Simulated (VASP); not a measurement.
# SnI2 (Fm-3m) in VASP: notebook

The runs below take SnI2 through single point, with r2SCAN.

Program: VASP 6.6.1. These are calculated values, not measurements. Logs are shortened: lines on timing, memory, paths and dates and some standing lists are left out, and cuts for length are marked.

## (1) The cell of the first run

Symmetry: Fm-3m, No. 225, cubic system. Conventional cell: a = 7.829 Å, b = 7.829 Å, c = 7.829 Å, α = 90.00°, β = 90.00°, γ = 90.00°. Sn (site symmetry m-3m) has 8 I at 3.39 Å within 4.5 Å. Within 4.5 Å of I (site symmetry -43m) lie 4 Sn at 3.39 Å and 6 I at 3.91 Å.

## (2) Single point, r2SCAN

POSCAR reads:

```
SnI2
1.0
    0.0000000000      3.9144019952      3.9144019952
    3.9144019952      0.0000000000      3.9144019952
    3.9144019952      3.9144019952      0.0000000000
Sn I
1 2
Direct
    0.0000000000      0.0000000000      0.0000000000
    0.2500000000      0.2500000000      0.2500000000
    0.7500000000      0.7500000000      0.7500000000
```

INCAR.step1 reads:

```
SYSTEM = SnI2
  ALGO = Normal
  EDIFF = 1E-5
  ENCUT = 550
  GGA = PE
  GGA_COMPAT = .False.
  ISMEAR = 0
  LASPH = .True.
  LCHARG = .False.
  LREAL = .False.
  LWAVE = .True.
  NBANDS = 21
  NELM = 120
  PREC = Accurate
  SIGMA = 0.01
```

INCAR.step2 reads:

```
SYSTEM = SnI2
  ALGO = Normal
  EDIFF = 1E-6
  ENCUT = 550
  GGA_COMPAT = .False.
  ISIF = 2
  ISMEAR = 0
  ISTART = 1
  LASPH = .True.
  LCHARG = .False.
  LMIXTAU = .True.
  LREAL = .False.
  LWAVE = .False.
  METAGGA = R2SCAN
  NBANDS = 21
  NELM = 120
  PREC = Accurate
  SIGMA = 0.01
```

KPOINTS reads:

```
k-points
0
Gamma
  3 3 3
  0 0 0
```

Potentials or basis: VASP PAW PBE potentials, release 64 (Sn_d, I).

On the command line:

```console
$ cat potpaw_PBE.64/Sn_d/POTCAR potpaw_PBE.64/I/POTCAR > POTCAR
$ cp INCAR.step1 INCAR
$ mpirun -np 1 vasp_std > vasp.out
$ cp INCAR.step2 INCAR
$ mpirun -np 1 vasp_std > vasp.out
```

OUTCAR:

```text
SYSTEM = SnI2
   EDIFF = 1E-6
   ENCUT = 550
   ISIF = 2
   ISMEAR = 0
   ISTART = 1
   LASPH = .True.
   LREAL = .False.
   METAGGA = R2SCAN
   NELM = 120
   PREC = Accurate

 ion  position               nearest neighbor table
   1  0.000  0.000  0.000-   3 3.39   3 3.39   3 3.39   2 3.39   3 3.39   2 3.39   2 3.39   2 3.39

   2  0.250  0.250  0.250-   1 3.39   1 3.39   1 3.39   1 3.39
   3  0.750  0.750  0.750-   1 3.39   1 3.39   1 3.39   1 3.39

  LATTYP: Found a face centered cubic cell.
 ALAT       =     7.8288039904

  Lattice vectors:

 A1 = (   0.0000000000,   3.9144019952,   3.9144019952)
 A2 = (   3.9144019952,   0.0000000000,   3.9144019952)
 A3 = (   3.9144019952,   3.9144019952,   0.0000000000)

Analysis of symmetry for initial positions (statically):
=====================================================================
 Subroutine PRICEL returns:
 Original cell was already a primitive cell.

 Routine SETGRP: Setting up the symmetry group for a
 face centered cubic supercell.

 Subroutine GETGRP returns: Found 48 space group operations
 (whereof 48 operations were pure point group operations)
 out of a pool of 48 trial point group operations.

The static configuration has the point symmetry O_h .

Analysis of symmetry for dynamics (positions and initial velocities):
=====================================================================
 Subroutine PRICEL returns:
 Original cell was already a primitive cell.

 Routine SETGRP: Setting up the symmetry group for a
 face centered cubic supercell.

 Subroutine GETGRP returns: Found 48 space group operations
 (whereof 48 operations were pure point group operations)
 out of a pool of 48 trial point group operations.

The dynamic configuration has the point symmetry O_h .

 Subroutine INISYM returns: Found 48 space group operations
 (whereof 48 operations are pure point group operations),
 and found     1 'primitive' translations

----------------------------------------------------------------------------------------

                                     Primitive cell

  volume of cell :     119.9572

  direct lattice vectors                    reciprocal lattice vectors
     0.000000000  3.914401995  3.914401995    -0.127733432  0.127733432  0.127733432
     3.914401995  0.000000000  3.914401995     0.127733432 -0.127733432  0.127733432
     3.914401995  3.914401995  0.000000000     0.127733432  0.127733432 -0.127733432

  length of vectors
     5.535800390  5.535800390  5.535800390     0.221240794  0.221240794  0.221240794

  position of ions in fractional coordinates (direct lattice)
     0.000000000  0.000000000  0.000000000
     0.250000000  0.250000000  0.250000000
     0.750000000  0.750000000  0.750000000

  ion indices of the primitive-cell ions
   primitive index   ion index
                 1           1
                 2           2
                 3           3

----------------------------------------------------------------------------------------

 KPOINTS: k-points

Automatic generation of k-mesh.
 Grid dimensions read from file:
 generate k-points for:    3    3    3

 Generating k-lattice:

  Cartesian coordinates                     Fractional coordinates (reciprocal lattice)
    -0.042577811  0.042577811  0.042577811     0.333333333  0.000000000  0.000000000
     0.042577811 -0.042577811  0.042577811     0.000000000  0.333333333  0.000000000
     0.042577811  0.042577811 -0.042577811     0.000000000  0.000000000  0.333333333

  Length of vectors
     0.073746931  0.073746931  0.073746931

  Shift w.r.t. Gamma in fractional coordinates (k-lattice)
     0.000000000  0.000000000  0.000000000

 Subroutine IBZKPT returns following result:
 ===========================================

 Found      4 irreducible k-points:

 Following reciprocal coordinates:
            Coordinates               Weight
  0.000000  0.000000  0.000000      1.000000
  0.333333  0.000000  0.000000      8.000000
  0.333333  0.333333  0.000000      6.000000
 -0.333333  0.333333  0.000000     12.000000
   k-points           NKPTS =      4   k-points in BZ     NKDIM =      4   number of bands    NBANDS=     21
   number of dos      NEDOS =    301   number of ions     NIONS =      3
   total plane-waves  NPLWV =  74088
   dimension x,y,z NGX =    42 NGY =   42 NGZ =   42
   dimension x,y,z NGXF=    84 NGYF=   84 NGZF=   84
   ions per type =               1   2
   NGX,Y,Z   is equivalent  to a cutoff of  12.61, 12.61, 12.61 a.u.
   NGXF,Y,Z  is equivalent  to a cutoff of  25.23, 25.23, 25.23 a.u.
 SYSTEM =  SnI2
   PREC   = accura    normal or accurate (medium, high low for compatibility)
   ISTART =      1    job   : 0-new  1-cont  2-samecut
   ICHARG =      0    charge: 1-file 2-atom 10-const
   ISPIN  =      1    spin polarized calculation?
   LNONCOLLINEAR =      F non collinear calculations
   LSORBIT =      F    spin-orbit coupling
   LASPH  =      T    aspherical Exc in radial PAW
   ENCUT  =  550.0 eV  40.42 Ry    6.36 a.u.  10.59 10.59 10.59*2*pi/ulx,y,z
   NELM   =    120;   NELMIN=  2; NELMDL=  0     # of ELM steps
   EDIFF  = 0.1E-05   stopping-criterion for ELM
   LREAL  =      F    real-space projection
   EDIFFG = 0.1E-04   stopping-criterion for IOM
   NSW    =      0    number of steps for IOM
   IBRION =     -1    ionic relax: 0-MD 1-quasi-New 2-CG
   NFREE  =      0    steps in history (QN), initial steepest desc. (CG)
   ISIF   =      2    stress and relaxation
   ISYM   =      2    0-nonsym 1-usesym 2-fastsym
   POTIM  = 0.5000    time-step for ionic-motion
   TEBEG  =    0.0;   TEEND  =   0.0 temperature during run
   PSTRESS=    0.0 pullay stress
   NELECT =      28.0000    total number of electrons
   NUPDOWN=      -1.0000    fix difference up-down
   EMIN   =  10.00;   EMAX   =-10.00  energy-range for DOS
   EFERMI =   0.00;   METHOD = LEGACY
   ISMEAR =     0;   SIGMA  =   0.01  broadening in eV -4-tet -1-fermi 0-gaus
   EFERMI_NEDOS =   21; number of points for ismear=-14 and -15
   IALGO  =     38    algorithm
   IMIX   =      4    mixing-type and parameters
     AMIX     =   0.40;   BMIX     =  1.00
     AMIX_MAG =   1.60;   BMIX_MAG =  1.00
  volume/ion in A,a.u.               =      39.99       269.84
  Fermi-wavevector in a.u.,A,eV,Ry     =   1.007980  1.904807 13.823852  1.016024
  Thomas-Fermi vector in A             =   2.140819
   LORBIT       =      0    0 simple, 1 ext, 2 COOP (PROOUT), +10 PAW based schemes
   METAGGA = R2SCAN    functional components
   LHFCALC =     F    Hartree Fock is set to
   AEXX    =    0.0000 exact exchange contribution
   IVDW    =     0    specifies the selected vdW correction
   LEPSILON=     F    determine dielectric tensor
   LRPA    =     F    only Hartree local field effects (RPA)
 non-spin polarized calculation
 Gauss-broadening in eV      SIGMA  =   0.01
  energy-cutoff  :      550.00
  volume of cell :      119.96
 maximum number of plane-waves:      3527
 NGX is ok and might be reduce to    42
   NGX = 21   NGY = 21   NGZ = 21

 number of electron      28.0000007 magnetization

 Free energy of the ion-electron system (eV)
  ---------------------------------------------------
  ext. energy  EPLUGINS =         0.00000000
  ---------------------------------------------------
  free energy    TOTEN  =       -74.94341575 eV

  energy without entropy =      -74.94341575  energy(sigma->0) =      -74.94341575

 E-fermi :   2.9055     XC(G=0):  -8.7085

 val. band max:        2.8375566615   @ k =  -0.3333   0.3333   0.0000
 cond. band min:       4.9081375364   @ k =   0.3333   0.3333   0.0000
 fundamental gap:      2.0705808748
 Fermi energy:         2.9054883376

 k-point     1 :       0.0000    0.0000    0.0000
  band No.  band energies     occupation
      1     -18.9585      2.00000
      2     -18.9585      2.00000
      3     -18.9584      2.00000
      4     -18.9584      2.00000
      5     -18.9584      2.00000
      6      -9.7577      2.00000
[... 13 lines left out ...]
     20       9.3490      0.00000
     21      13.6954      0.00000

 k-point     2 :       0.3333    0.0000    0.0000
  band No.  band energies     occupation
      1     -18.9592      2.00000
      2     -18.9586      2.00000
      3     -18.9586      2.00000
      4     -18.9578      2.00000
      5     -18.9578      2.00000
      6      -9.3887      2.00000
[... 13 lines left out ...]
     20      10.4853      0.00000
     21      12.2951      0.00000

 k-point     3 :       0.3333    0.3333    0.0000
  band No.  band energies     occupation
      1     -18.9600      2.00000
      2     -18.9587      2.00000
      3     -18.9583      2.00000
      4     -18.9576      2.00000
      5     -18.9576      2.00000
      6      -9.3415      2.00000
[... 13 lines left out ...]
     20      11.5769      0.00000
     21      11.8377      0.00000

 k-point     4 :      -0.3333    0.3333    0.0000
  band No.  band energies     occupation
      1     -18.9593      2.00000
      2     -18.9585      2.00000
      3     -18.9584      2.00000
      4     -18.9584      2.00000
      5     -18.9576      2.00000
      6      -8.9842      2.00000
[... 13 lines left out ...]
     20      11.6463      0.00000
     21      12.1765      0.00000

------------------------ aborting loop because EDIFF is reached ----------------------------------------

  FORCE on cell =-STRESS in cart. coord.  units (eV):
  Direction    XX          YY          ZZ          XY          YZ          ZX
  --------------------------------------------------------------------------------------
  -------------------------------------------------------------------------------------
  Total        0.0880531      0.0880531      0.0880531      0.0000000      0.0000000     -0.0000000
  in kB        1.1760586      1.1760586      1.1760586      0.0000000      0.0000000     -0.0000000
  external PRESSURE =       1.1760586 kB  Pullay stress =       0.0000000 kB

 VOLUME and BASIS-vectors are now :
 -----------------------------------------------------------------------------
  energy-cutoff  :      550.00
  volume of cell :      119.96
      direct lattice vectors                 reciprocal lattice vectors
     0.000000000  3.914401995  3.914401995    -0.127733432  0.127733432  0.127733432
     3.914401995  0.000000000  3.914401995     0.127733432 -0.127733432  0.127733432
     3.914401995  3.914401995  0.000000000     0.127733432  0.127733432 -0.127733432

 POSITION                                       TOTAL-FORCE (eV/Angst)
 -----------------------------------------------------------------------------------
      0.00000      0.00000      0.00000         0.000000      0.000000     -0.000000
      1.95720      1.95720      1.95720         0.000000     -0.000000      0.000000
      5.87160      5.87160      5.87160        -0.000000      0.000000     -0.000000
 -----------------------------------------------------------------------------------
    total drift:                               -0.000000      0.000000      0.000000

  FREE ENERGIE OF THE ION-ELECTRON SYSTEM (eV)
  ---------------------------------------------------
  free  energy   TOTEN  =       -74.9434157542 eV

  energy  without entropy=      -74.9434157542  energy(sigma->0) =      -74.94341575
```

Run time: 2.3 min. Hardware: 1 thread of Intel Xeon 8481C, shared host; peak memory 0.27 GiB.

What came out:

```
Free energy            : -74.9434 eV
Pressure               : 0.1 GPa
Band gap on the k mesh : 2.07 eV (least direct gap 2.43 eV)
```

Caveat: the k points lie up to 0.46 Å⁻¹ apart; the structure was generated, so it needn't be the stable form of SnI2; the PAW data sets were made with another functional, which shifts forces and pressure a little; spin-orbit coupling is left out, which moves the levels of the heavy elements; an odd mesh through Γ misses points on the zone boundary, where band edges can lie.

## (3) Single point, r2SCAN

POSCAR is that of step 2.

INCAR.step1 reads:

```
PREC = Accurate
ENCUT = 550
ISMEAR = 0
SIGMA = 0.01
LREAL = F
LASPH = T
NELM = 120
NBANDS = 21
ISYM = 0
GGA = PE
ALGO = Normal
EDIFF = 1E-5
LWAVE = T
LCHARG = F
GGA_COMPAT = F
```

INCAR.step2 reads:

```
PREC = Accurate
ENCUT = 550
EDIFF = 1E-6
ISMEAR = 0
SIGMA = 0.01
LREAL = F
LASPH = T
NELM = 120
ALGO = Normal
ISIF = 2
LWAVE = F
LCHARG = F
METAGGA = R2SCAN
LMIXTAU = T
NBANDS = 21
ISYM = 0
ISTART = 1
GGA_COMPAT = F
```

KPOINTS reads:

```
Automatic mesh
0
Gamma
  4 4 4
```

Potentials or basis: VASP PAW PBE potentials, release 64 (Sn_d, I).

On the command line:

```console
$ cat potpaw_PBE.64/Sn_d/POTCAR potpaw_PBE.64/I/POTCAR > POTCAR
$ cp INCAR.step1 INCAR
$ mpirun -np 1 vasp_std > vasp.out
$ cp INCAR.step2 INCAR
$ mpirun -np 1 vasp_std > vasp.out
```

OUTCAR:

```text
PREC = Accurate
   ENCUT = 550
   EDIFF = 1E-6
   ISMEAR = 0
   LREAL = F
   LASPH = T
   NELM = 120
   ISIF = 2
   METAGGA = R2SCAN
   ISYM = 0
   ISTART = 1

 ion  position               nearest neighbor table
   1  0.000  0.000  0.000-   3 3.39   3 3.39   3 3.39   2 3.39   3 3.39   2 3.39   2 3.39   2 3.39

   2  0.250  0.250  0.250-   1 3.39   1 3.39   1 3.39   1 3.39
   3  0.750  0.750  0.750-   1 3.39   1 3.39   1 3.39   1 3.39
[... 734 lines left out ...]

  FORCE on cell =-STRESS in cart. coord.  units (eV):
  Direction    XX          YY          ZZ          XY          YZ          ZX
  --------------------------------------------------------------------------------------
  -------------------------------------------------------------------------------------
  Total       -0.0055422     -0.0055424     -0.0055427     -0.0000051     -0.0000045     -0.0000050
  in kB       -0.0740232     -0.0740252     -0.0740293     -0.0000684     -0.0000598     -0.0000673
  external PRESSURE =      -0.0740259 kB  Pullay stress =       0.0000000 kB

 VOLUME and BASIS-vectors are now :
 -----------------------------------------------------------------------------
  energy-cutoff  :      550.00
  volume of cell :      119.96
      direct lattice vectors                 reciprocal lattice vectors
     0.000000000  3.914401995  3.914401995    -0.127733432  0.127733432  0.127733432
     3.914401995  0.000000000  3.914401995     0.127733432 -0.127733432  0.127733432
     3.914401995  3.914401995  0.000000000     0.127733432  0.127733432 -0.127733432

 POSITION                                       TOTAL-FORCE (eV/Angst)
 -----------------------------------------------------------------------------------
      0.00000      0.00000      0.00000        -0.000000     -0.000000     -0.000000
      1.95720      1.95720      1.95720         0.000000      0.000001      0.000001
      5.87160      5.87160      5.87160        -0.000000     -0.000000     -0.000001
 -----------------------------------------------------------------------------------
    total drift:                                0.000000     -0.000000      0.000000

  FREE ENERGIE OF THE ION-ELECTRON SYSTEM (eV)
  ---------------------------------------------------
  free  energy   TOTEN  =       -74.9664940675 eV

  energy  without entropy=      -74.9664940675  energy(sigma->0) =      -74.96649407
```

OUTCAR.step1:

```text
PREC = Accurate
   ENCUT = 550
   ISMEAR = 0
   LREAL = F
[... 765 lines left out ...]
      0.00000      0.00000      0.00000        -0.000008      0.000001      0.000012
      1.95720      1.95720      1.95720        -0.000011     -0.000003     -0.000006
      5.87160      5.87160      5.87160         0.000019      0.000003     -0.000006
 -----------------------------------------------------------------------------------
    total drift:                                0.000002      0.000005      0.000012

  FREE ENERGIE OF THE ION-ELECTRON SYSTEM (eV)
  ---------------------------------------------------
  free  energy   TOTEN  =        -8.0294031076 eV

  energy  without entropy=       -8.0294031076  energy(sigma->0) =       -8.02940311
```

Wall time 6.5 min (1 thread of Intel Xeon 8481C, shared host); peak memory 0.34 GiB.

What came out:

```
Free energy            : -74.9665 eV
Pressure               : 0.0 GPa
Band gap on the k mesh : 1.75 eV (least direct gap 2.11 eV)
```

Caveat: the structure was generated, so it needn't be the stable form of SnI2; the PAW data sets were made with another functional, which shifts forces and pressure a little; spin-orbit coupling is left out, which moves the levels of the heavy elements.
